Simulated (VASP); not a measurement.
Computed with PBE GGA, VASP's PBE PAW potentials (set 64) (plane waves; VASP).

A VASP calculation is set up with these files.

**INCAR**
```
! general
SYSTEM   =  InAgTe2
PREC     =  Accurate
ENCUT    =  300
LREAL    =  F
LASPH    =  T

! electronic loop
EDIFF    =  1E-6   ! SCF stop (eV)
NELM     =  100   ! most electronic steps
ALGO     =  Normal   ! blocked Davidson
LMAXMIX  =  4

! smearing
ISMEAR   =  -1   ! Fermi-Dirac
SIGMA    =  0.1   ! width (eV)

! functional
GGA      =  PE

! ions
ISIF     =  2   ! forces and stress, cell fixed

! output
LWAVE    =  F
LCHARG   =  F
```

### POSCAR
```
InAgTe2
12.7397660
 -0.2527996982   0.2527996982   0.5000000000
  0.2527996982  -0.2527996982   0.5000000000
  0.2527996982   0.2527996982  -0.5000000000
In Ag Te
2 2 4
direct
  0.5000000000   0.5000000000   0.0000000000
  0.2500000000   0.7500000000   0.5000000000
  0.0000000000   0.0000000000   0.0000000000
  0.7500000000   0.2500000000   0.5000000000
  0.3750000000   0.3713500000   0.4963500000
  0.6286500000   0.1250000000   0.0036500000
  0.8750000000   0.8786500000   0.5036500000
  0.1213500000   0.6250000000   0.9963500000
```

### KPOINTS
```
Automatic mesh
0
Gamma
3 3 3
0 0 0
```

POTCAR, in this order: In_d Ag Te (PBE.64 set). Program: vasp_std.

What VASP printed:

File OSZICAR:
```
       N       E                     dE             d eps       ncg     rms          rms(c)
DAV:   1     0.468527923181E+03    0.46853E+03   -0.23017E+04   524   0.107E+03
DAV:   2     0.210083329538E+02   -0.44752E+03   -0.43524E+03   574   0.303E+02
DAV:   3    -0.240672830017E+02   -0.45076E+02   -0.44552E+02   629   0.119E+02
DAV:   4    -0.259099060400E+02   -0.18426E+01   -0.18367E+01   656   0.249E+01
DAV:   5    -0.259754291109E+02   -0.65523E-01   -0.65501E-01   778   0.463E+00    0.118E+01
DAV:   6    -0.253148432548E+02    0.66059E+00   -0.22174E+00   568   0.154E+01    0.817E+00
DAV:   7    -0.253112884130E+02    0.35548E-02   -0.97060E-01   709   0.463E+00    0.364E+00
DAV:   8    -0.253108442115E+02    0.44420E-03   -0.35545E-02   597   0.113E+00    0.144E+00
DAV:   9    -0.253107372463E+02    0.10697E-03   -0.13023E-02   690   0.758E-01    0.453E-01
DAV:  10    -0.253115716162E+02   -0.83437E-03   -0.31537E-03   610   0.278E-01    0.667E-02
DAV:  11    -0.253115761525E+02   -0.45363E-05   -0.42342E-04   645   0.164E-01    0.662E-02
DAV:  12    -0.253116100271E+02   -0.33875E-04   -0.82375E-05   624   0.470E-02    0.238E-02
DAV:  13    -0.253116409511E+02   -0.30924E-04   -0.34323E-05   514   0.233E-02    0.465E-03
DAV:  14    -0.253116432033E+02   -0.22522E-05   -0.20663E-06   496   0.107E-02    0.369E-03
DAV:  15    -0.253116437773E+02   -0.57398E-06   -0.16410E-06   416   0.695E-03
   1 F= -.25311644E+02 E0= -.25304139E+02  d E =-.150104E-01
```

### OUTCAR
```
------------------------ aborting loop because EDIFF is reached ----------------------------------------
  FORCE on cell =-STRESS in cart. coord.  units (eV):
  Direction    XX          YY          ZZ          XY          YZ          ZX
  --------------------------------------------------------------------------------------
  Total        4.1598961      4.1598961      4.0071239      0.0000000      0.0000000     -0.0000000
  in kB       25.2188693     25.2188693     24.2927062      0.0000000      0.0000000     -0.0000000
  external PRESSURE =      24.9101483 kB  Pullay stress =       0.0000000 kB
  volume of cell :      264.28
      direct lattice vectors                 reciprocal lattice vectors
    -3.220609000  3.220609000  6.369883000     0.000000000  0.155250141  0.078494377
     3.220609000 -3.220609000  6.369883000     0.155250141  0.000000000  0.078494377
     3.220609000  3.220609000 -6.369883000     0.155250141  0.155250141  0.000000000
  FREE ENERGIE OF THE ION-ELECTRON SYSTEM (eV)
  ---------------------------------------------------
  free  energy   TOTEN  =       -25.3116437773 eV

  energy  without entropy=      -25.2966333766  energy(sigma->0) =      -25.30413858
```
(Selected blocks of OUTCAR.)

At this cut-off the stress carries a Pulay error, which pulls relaxed volumes low.

The structure comes from a computed database's InAgTe2 entry; how it stands against other phases isn't given here. The cell was not relaxed at this level. The k-mesh is coarse (spacing up to 0.46 per Å, 2π included), so the numbers may not be converged in it.
